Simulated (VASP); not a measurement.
Calculation: r2SCAN meta-GGA, VASP's PBE PAW potentials (set 64) (plane waves; VASP 6.6.1).

VASP input:

**KPOINTS**
```
kpoints
0
G
5 3 1
```

### POSCAR
```
Cs(211) slab
1
    5.4278704221     0.0000000000     0.0000000000
    0.0000000000     8.8636754976     0.0000000000
    0.0000000000     0.0000000000    25.6469349791
Cs
4
Direct
  0.4997620767   0.7500000000   0.3503164458
  0.8336854017   0.2500000000   0.4500523419
  0.1663145983   0.7500000000   0.5499476581
  0.5002379233   0.2500000000   0.6496835542
```

INCAR:
```
PREC = Normal
ENCUT = 400
DIPOL = 0.5 0.5 0.5
LREAL = F
SIGMA = 0.1   ! width (eV)
LDIPOL = T
LMAXMIX = 4   ! l cut-off of mixed one-centre charges
NELMIN = 4
METAGGA = R2SCAN
ISMEAR = 1   ! Methfessel-Paxton
LCHARG = F
SYSTEM = Cs(211) slab
LORBIT = 11
LMIXTAU = T
ALGO = Normal   ! blocked Davidson
NELM = 100
LASPH = T   ! aspherical one-centre terms
IDIPOL = 3
EDIFF = 1E-6   ! SCF stop (eV)
LVHAR = T
LWAVE = F
```

POTCAR, in this order: Cs_sv (PBE.64 set). Program: vasp_std. Read from the step before: WAVECAR.

What VASP printed:

OUTCAR:
```
 ion  position               nearest neighbor table
   1  0.500  0.750  0.350-
   2  0.834  0.250  0.450-
   3  0.166  0.750  0.550-
   4  0.500  0.250  0.650-
  LATTYP: Found a simple orthorhombic cell.
 ALAT       =     5.4278704221
 B/A-ratio  =     1.6329932014
 C/A-ratio  =     4.7250455491
 Subroutine PRICEL returns:
 Original cell was already a primitive cell.
 Subroutine GETGRP returns: Found  4 space group operations
The static configuration has the point symmetry S_2 .
 The point group associated with its full space group is C_2h.
The dynamic configuration has the point symmetry S_2 .
 Subroutine INISYM returns: Found  4 space group operations
 Subroutine IBZKPT returns following result:
 Found      6 irreducible k-points:

 Following reciprocal coordinates:
            Coordinates               Weight
  0.000000  0.000000  0.000000      1.000000
  0.200000  0.000000  0.000000      2.000000
  0.400000  0.000000  0.000000      2.000000
  0.000000  0.333333  0.000000      2.000000
...
```

OSZICAR:
```
       N       E                     dE             d eps       ncg     rms          rms(c)
DAV:   1    -0.996012734452E+02   -0.99601E+02   -0.43070E-05   264   0.449E-02    0.100E-03
DAV:   2    -0.996012738326E+02   -0.38746E-06   -0.43852E-06   232   0.141E-02    0.910E-04
DAV:   3    -0.996012734061E+02    0.42660E-06   -0.48637E-07   192   0.444E-03    0.671E-04
DAV:   4    -0.996012753535E+02   -0.19474E-05   -0.56395E-07   180   0.536E-03    0.518E-04
DAV:   5    -0.996012756615E+02   -0.30797E-06   -0.79907E-07   168   0.657E-03
   1 F= -.99601276E+02 E0= -.99601729E+02  d E =0.136074E-02
```

File OUTCAR:
```
------------------------ aborting loop because EDIFF is reached ----------------------------------------
  FORCE on cell =-STRESS in cart. coord.  units (eV):
  Direction    XX          YY          ZZ          XY          YZ          ZX
  --------------------------------------------------------------------------------------
  Total       -0.0203522     -0.2688247     -0.5449482      0.0000000      0.0000000      0.0847548
  in kB       -0.0264267     -0.3490607     -0.7075987      0.0000000      0.0000000      0.1100516
  external PRESSURE =      -0.3610287 kB  Pullay stress =       0.0000000 kB
  volume of cell :     1233.90
      direct lattice vectors                 reciprocal lattice vectors
     5.427870422  0.000000000  0.000000000     0.184234317  0.000000000  0.000000000
     0.000000000  8.863675498  0.000000000     0.000000000  0.112820015  0.000000000
     0.000000000  0.000000000 25.646934979     0.000000000  0.000000000  0.038991014
 POSITION                                       TOTAL-FORCE (eV/Angst)
 -----------------------------------------------------------------------------------
      2.71264      6.64776      8.98454        -0.019308      0.000000      0.059000
      4.52514      2.21592     11.54246         0.027488      0.000000      0.006746
      0.90273      6.64776     14.10447        -0.027488     -0.000000     -0.006746
      2.71523      2.21592     16.66239         0.019308      0.000000     -0.059000
 -----------------------------------------------------------------------------------
    total drift:                               -0.000000     -0.000000     -0.000000
  FREE ENERGIE OF THE ION-ELECTRON SYSTEM (eV)
  ---------------------------------------------------
  free  energy   TOTEN  =       -99.6012756615 eV

  energy  without entropy=      -99.6026363977  energy(sigma->0) =      -99.60172924

 total charge

# of ion       s       p       d       tot
------------------------------------------
    1        1.878   4.700   0.005   6.583
    2        1.877   4.703   0.006   6.586
    3        1.877   4.703   0.006   6.586
    4        1.878   4.700   0.005   6.583
--------------------------------------------------
tot          7.510  18.805   0.022  26.338
```
(Selected blocks of OUTCAR.)

This is a static run at fixed geometry: the electronic loop converged, but the atoms are not fully relaxed, with forces of up to about 0.06 eV/Å left.

The cell is a thin slab with vacuum, built from Cs (bcc): (211) face.
